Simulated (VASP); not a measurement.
# H8C2O in VASP: a series of runs, part 2 of 2

VASP 6.6.1. The steps go on from the part before.

### Step 3. Single point, PBEsol

Input file INCAR:

```
SYSTEM = H8C2O
PREC = Accurate
ENCUT = 520
EDIFF = 1E-7
ISMEAR = -1
SIGMA = 0.02
LREAL = Auto
LASPH = .TRUE.
NELM = 100
ALGO = Normal
ISIF = 2
LWAVE = .FALSE.
LCHARG = .TRUE.
GGA = PS
LELF = .TRUE.
LVHAR = .TRUE.
NBANDS = 55
```

Input file KPOINTS:

```
regular mesh
0
G
  1 1 1
  0 0 0
```

Input file POSCAR:

```
H8C2O
1.0
    6.6403410000      0.0000000000      0.0000000000
    0.0000000000      6.6403410000      0.0000000000
    0.0000000000      0.0000000000      6.6403410000
C H O
6 24 3
Direct
    0.4703824698      0.6500117991      0.1688166316
    0.3241700991      0.5519445462      0.0509762978
    0.4007324323      0.2533906015      0.4788910690
    0.6262931377      0.2653478187      0.5853163264
    0.9596193930      0.8516430105      0.4987093283
    0.8368546133      0.7124332922      0.3614121624
    0.4019522491      0.7904563937      0.2419303466
    0.5239038176      0.5414330379      0.3287632367
    0.6185977497      0.6597402151      0.0894833564
    0.4028708767      0.3937749582      0.0030570719
    0.1719490008      0.4830625415      0.0937301262
    0.2719589250      0.6548760071     -0.0811253518
    0.3504036916      0.2512220381      0.3227695686
    0.4011390379      0.0914862655      0.4886194851
    0.3035687474      0.3015507788      0.5794581935
    0.7672045758      0.3252995592      0.5469448030
    0.5899395829      0.3834893419      0.7196919556
    0.6063544026      0.1171475983      0.6568337379
    0.9517583510      0.8591576848      0.6534152388
    1.0938594870      0.7623253083      0.4811499891
    1.0128244920      0.9842416225      0.3886246203
    0.9569237483      0.6861695807      0.2521105467
    0.8541730011      0.5673353221      0.4602474481
    0.6785494902      0.7856976020      0.3836248771
    0.9621192647      0.4545700289      0.7652317855
    1.0152641257      0.4605185186      0.9893769010
    0.6631285954      0.2104259405      0.0191405833
    0.8220210378      0.1001153405     -0.0682193881
    0.2301538430      0.0641232129      0.8469595161
    0.3862452245     -0.0036443912      0.9904611826
    0.9992559117      0.3542438559      0.8764158347
    0.6706884481      0.0716077683     -0.0511118330
    0.2289792045     -0.0116861468      0.9646191363
```

Potentials or basis: VASP PAW PBE potentials, release 64 (C, H, O).

Command:

```sh
$ cat potpaw_PBE.64/C/POTCAR potpaw_PBE.64/H/POTCAR potpaw_PBE.64/O/POTCAR > POTCAR
$ mpirun -np 1 vasp_gam > vasp.out
```

OUTCAR:

```text
SYSTEM = H8C2O
   PREC = Accurate
   ENCUT = 520
   EDIFF = 1E-7
   ISMEAR = -1
   LREAL = Auto
   LASPH = .TRUE.
   NELM = 100
   ISIF = 2
   GGA = PS

 ion  position               nearest neighbor table
   1  0.470  0.650  0.169-   9 1.12   7 1.15   8 1.33   2 1.41
   2  0.324  0.552  0.051-  11 1.15  12 1.16  10 1.22   1 1.41
   3  0.401  0.253  0.479-  15 0.98  14 1.08  13 1.09   4 1.66
   4  0.626  0.265  0.585-  16 1.05  18 1.10  17 1.21   3 1.66
   5  0.960  0.852  0.499-  19 1.03  20 1.08  21 1.20   6 1.53
   6  0.837  0.712  0.361-  22 1.09  24 1.17  23 1.17   5 1.53
   7  0.402  0.790  0.242-   1 1.15
   8  0.524  0.541  0.329-   1 1.33
   9  0.619  0.660  0.089-   1 1.12
  10  0.403  0.394  0.003-   2 1.22
  11  0.172  0.483  0.094-   2 1.15
  12  0.272  0.655  0.919-   2 1.16
[... 16 lines left out ...]
  29  0.230  0.064  0.847-  33 0.93
  30  0.386  0.996  0.990-  33 1.06
  31  0.999  0.354  0.876-  25 1.02  26 1.04
  32  0.671  0.072  0.949-  28 1.03  27 1.03
  33  0.229  0.988  0.965-  29 0.93  30 1.06

  LATTYP: Found a simple cubic cell.
 ALAT       =     6.6403410000

  Lattice vectors:

 A1 = (   6.6403410000,   0.0000000000,   0.0000000000)
 A2 = (   0.0000000000,   6.6403410000,   0.0000000000)
 A3 = (   0.0000000000,   0.0000000000,   6.6403410000)

Analysis of symmetry for initial positions (statically):
=====================================================================
 Subroutine PRICEL returns:
 Original cell was already a primitive cell.

 Routine SETGRP: Setting up the symmetry group for a
 simple cubic supercell.

 Subroutine GETGRP returns: Found  1 space group operations
 (whereof  1 operations were pure point group operations)
 out of a pool of 48 trial point group operations.

The static configuration has the point symmetry C_1 .

Analysis of symmetry for dynamics (positions and initial velocities):
=====================================================================
 Subroutine PRICEL returns:
 Original cell was already a primitive cell.

 Routine SETGRP: Setting up the symmetry group for a
 simple cubic supercell.

 Subroutine GETGRP returns: Found  1 space group operations
 (whereof  1 operations were pure point group operations)
 out of a pool of 48 trial point group operations.

The dynamic configuration has the point symmetry C_1 .

 Subroutine INISYM returns: Found  1 space group operations
 (whereof  1 operations are pure point group operations),
 and found     1 'primitive' translations

----------------------------------------------------------------------------------------

                                     Primitive cell

  volume of cell :     292.8000

  direct lattice vectors                    reciprocal lattice vectors
     6.640341000  0.000000000  0.000000000     0.150594676  0.000000000  0.000000000
     0.000000000  6.640341000  0.000000000     0.000000000  0.150594676  0.000000000
     0.000000000  0.000000000  6.640341000     0.000000000  0.000000000  0.150594676

  length of vectors
     6.640341000  6.640341000  6.640341000     0.150594676  0.150594676  0.150594676

  position of ions in fractional coordinates (direct lattice)
     0.470382470  0.650011799  0.168816632
     0.324170099  0.551944546  0.050976298
     0.400732432  0.253390602  0.478891069
     0.626293138  0.265347819  0.585316326
     0.959619393  0.851643010  0.498709328
     0.836854613  0.712433292  0.361412162
[... 25 lines left out ...]
     0.670688448  0.071607768  0.948888167
     0.228979204  0.988313853  0.964619136

  ion indices of the primitive-cell ions
   primitive index   ion index
                 1           1
                 2           2
                 3           3
                 4           4
                 5           5
                 6           6
[... 25 lines left out ...]
                32          32
                33          33

----------------------------------------------------------------------------------------

 KPOINTS: regular mesh

Automatic generation of k-mesh.
 Grid dimensions read from file:
 generate k-points for:    1    1    1

 Generating k-lattice:

  Cartesian coordinates                     Fractional coordinates (reciprocal lattice)
     0.150594676  0.000000000  0.000000000     1.000000000  0.000000000  0.000000000
     0.000000000  0.150594676  0.000000000     0.000000000  1.000000000  0.000000000
     0.000000000  0.000000000  0.150594676     0.000000000  0.000000000  1.000000000

  Length of vectors
     0.150594676  0.150594676  0.150594676

  Shift w.r.t. Gamma in fractional coordinates (k-lattice)
     0.000000000  0.000000000  0.000000000

 Subroutine IBZKPT returns following result:
 ===========================================

 Found      1 irreducible k-points:

 Following reciprocal coordinates:
            Coordinates               Weight
  0.000000  0.000000  0.000000      1.000000
   k-points           NKPTS =      1   k-points in BZ     NKDIM =      1   number of bands    NBANDS=     55
   number of dos      NEDOS =    301   number of ions     NIONS =     33
   total plane-waves  NPLWV = 125000
   dimension x,y,z NGX =    50 NGY =   50 NGZ =   50
   dimension x,y,z NGXF=   100 NGYF=  100 NGZF=  100
   ions per type =               6  24   3
   NGX,Y,Z   is equivalent  to a cutoff of  12.52, 12.52, 12.52 a.u.
   NGXF,Y,Z  is equivalent  to a cutoff of  25.04, 25.04, 25.04 a.u.
 SYSTEM =  H8C2O
   PREC   = accura    normal or accurate (medium, high low for compatibility)
   ISTART =      0    job   : 0-new  1-cont  2-samecut
   ICHARG =      2    charge: 1-file 2-atom 10-const
   ISPIN  =      1    spin polarized calculation?
   LNONCOLLINEAR =      F non collinear calculations
   LSORBIT =      F    spin-orbit coupling
   LASPH  =      T    aspherical Exc in radial PAW
   ENCUT  =  520.0 eV  38.22 Ry    6.18 a.u.  12.35 12.35 12.35*2*pi/ulx,y,z
   NELM   =    100;   NELMIN=  2; NELMDL= -5     # of ELM steps
   EDIFF  = 0.1E-06   stopping-criterion for ELM
   LREAL  =      T    real-space projection
   EDIFFG = 0.1E-05   stopping-criterion for IOM
   NSW    =      0    number of steps for IOM
   IBRION =     -1    ionic relax: 0-MD 1-quasi-New 2-CG
   NFREE  =      0    steps in history (QN), initial steepest desc. (CG)
   ISIF   =      2    stress and relaxation
   ISYM   =      2    0-nonsym 1-usesym 2-fastsym
   POTIM  = 0.5000    time-step for ionic-motion
   TEBEG  =    0.0;   TEEND  =   0.0 temperature during run
   PSTRESS=    0.0 pullay stress
   NELECT =      66.0000    total number of electrons
   NUPDOWN=      -1.0000    fix difference up-down
   EMIN   =  10.00;   EMAX   =-10.00  energy-range for DOS
   EFERMI =   0.00;   METHOD = LEGACY
   ISMEAR =    -1;   SIGMA  =   0.02  broadening in eV -4-tet -1-fermi 0-gaus
   EFERMI_NEDOS =   21; number of points for ismear=-14 and -15
   IALGO  =     38    algorithm
   IMIX   =      4    mixing-type and parameters
     AMIX     =   0.40;   BMIX     =  1.00
     AMIX_MAG =   1.60;   BMIX_MAG =  1.00
  volume/ion in A,a.u.               =       8.87        59.88
  Fermi-wavevector in a.u.,A,eV,Ry     =   0.996321  1.882773 13.505887  0.992655
  Thomas-Fermi vector in A             =   2.128401
   LORBIT       =      0    0 simple, 1 ext, 2 COOP (PROOUT), +10 PAW based schemes
   GGA     = PS    functional components
   LHFCALC =     F    Hartree Fock is set to
   AEXX    =    0.0000 exact exchange contribution
   IVDW    =     0    specifies the selected vdW correction
   LEPSILON=     F    determine dielectric tensor
   LRPA    =     F    only Hartree local field effects (RPA)
 non-spin polarized calculation
  energy-cutoff  :      520.00
  volume of cell :      292.80
 maximum number of plane-waves:      3941
 NGX is ok and might be reduce to    50
   NGX = 25   NGY = 25   NGZ = 25

 number of electron      65.9999989 magnetization

 Free energy of the ion-electron system (eV)
  ---------------------------------------------------
  ext. energy  EPLUGINS =         0.00000000
  ---------------------------------------------------
  free energy    TOTEN  =      -157.99555799 eV

  energy without entropy =     -157.99555799  energy(sigma->0) =     -157.99555799

 E-fermi :  -2.3230     XC(G=0):  -7.1907

 val. band max:       -2.8114699180   @ k =   0.0000   0.0000   0.0000
 cond. band min:       1.4592032130   @ k =   0.0000   0.0000   0.0000
 fundamental gap:      4.2706731309
 Fermi energy:        -2.3230464136

 k-point     1 :       0.0000    0.0000    0.0000
  band No.  band energies     occupation
      1     -21.8960      2.00000
      2     -21.3960      2.00000
      3     -21.1898      2.00000
      4     -15.7507      2.00000
      5     -15.4311      2.00000
      6     -14.9539      2.00000
[... 37 lines left out ...]
     44       5.6857      0.00000
     45       6.0736      0.00000
 [bands above 45 left out]

------------------------ aborting loop because EDIFF is reached ----------------------------------------

  FORCE on cell =-STRESS in cart. coord.  units (eV):
  Direction    XX          YY          ZZ          XY          YZ          ZX
  --------------------------------------------------------------------------------------
  -------------------------------------------------------------------------------------
  Total        0.2622428     -4.5235735      5.7800602      6.0370706      2.3463819      2.9160859
  in kB        1.4349709    -24.7526148     31.6280050     33.0343440     12.8392050     15.9565778
  external PRESSURE =       2.7701204 kB  Pullay stress =       0.0000000 kB

 VOLUME and BASIS-vectors are now :
 -----------------------------------------------------------------------------
  energy-cutoff  :      520.00
  volume of cell :      292.80
      direct lattice vectors                 reciprocal lattice vectors
     6.640341000  0.000000000  0.000000000     0.150594676  0.000000000  0.000000000
     0.000000000  6.640341000  0.000000000     0.000000000  0.150594676  0.000000000
     0.000000000  0.000000000  6.640341000     0.000000000  0.000000000  0.150594676

 POSITION                                       TOTAL-FORCE (eV/Angst)
 -----------------------------------------------------------------------------------
      3.12350      4.31630      1.12100         1.347306     -0.409969      5.533844
      2.15260      3.66510      0.33850        -1.734893     -3.555299     -3.969876
      2.66100      1.68260      3.18000         5.073105     -2.847034     -2.823192
      4.15880      1.76200      3.88670        -4.889231      1.562800      2.387496
      6.37220      5.65520      3.31160         3.080219      0.727626     -5.093093
      5.55700      4.73080      2.39990        -0.590382      0.136303      5.004034
[... 25 lines left out ...]
      4.45360      0.47550      6.30094         2.241504      2.513202      1.959608
      1.52050      6.56274      6.40540         3.181363     -1.065124      2.365636
 -----------------------------------------------------------------------------------
    total drift:                               -0.013324     -0.014168      0.019335

  FREE ENERGIE OF THE ION-ELECTRON SYSTEM (eV)
  ---------------------------------------------------
  free  energy   TOTEN  =      -157.9955579877 eV

  energy  without entropy=     -157.9955579877  energy(sigma->0) =     -157.99555799
```

It took 27 s on 1 thread of Intel Xeon 6975P-C (Granite Rapids), shared host; peak memory 0.32 GiB.

Results:

```yaml
Free_energy: -157.9956 eV
Pressure: 0.3 GPa
Largest_force: 6.466 eV/Å
Band_gap_on_the_k_mesh: 4.27 eV, direct
```

Forces on the atoms (eV/Å):
```
C    1.347 -0.410  5.534
C   -1.735 -3.555 -3.970
C    5.073 -2.847 -2.823
C   -4.889  1.563  2.387
C    3.080  0.728 -5.093
C   -0.590  0.136  5.004
H    1.171 -0.473 -0.690
H   -1.307  1.834 -3.064
H   -0.774  0.703  0.247
H   -1.240  2.072 -0.221
H    1.774  0.949  1.588
H    0.893 -1.198  0.728
H    0.365  1.332 -0.623
H   -0.905 -1.100  0.255
H   -3.553  2.132  3.154
H    1.393 -0.109 -1.678
H    0.420 -1.563 -1.451
H    1.667  0.557  0.085
H   -1.127  0.939  2.538
H    1.745 -0.054  0.597
H   -0.995 -0.712  2.263
H   -1.334  0.282 -1.606
H   -1.070  0.882 -1.257
H    1.688 -1.412 -1.778
H    0.291 -1.497  0.940
H   -0.419 -1.652 -1.350
H   -0.854 -1.703 -0.741
H   -1.353 -0.991 -0.391
H   -0.649  1.632 -2.377
H   -2.511 -0.515 -0.102
O   -1.025  2.605 -0.431
O    2.242  2.513  1.960
O    3.181 -1.065  2.366
```

Stress tensor (GPa, compression positive):
```
 0.14  3.30  1.60
 3.30 -2.48  1.28
 1.60  1.28  3.16
```

Caveat: the PAW data sets were made with another functional, which shifts forces and pressure a little. Expect the measured gap to be larger: semilocal functionals such as PBEsol lack the derivative discontinuity.
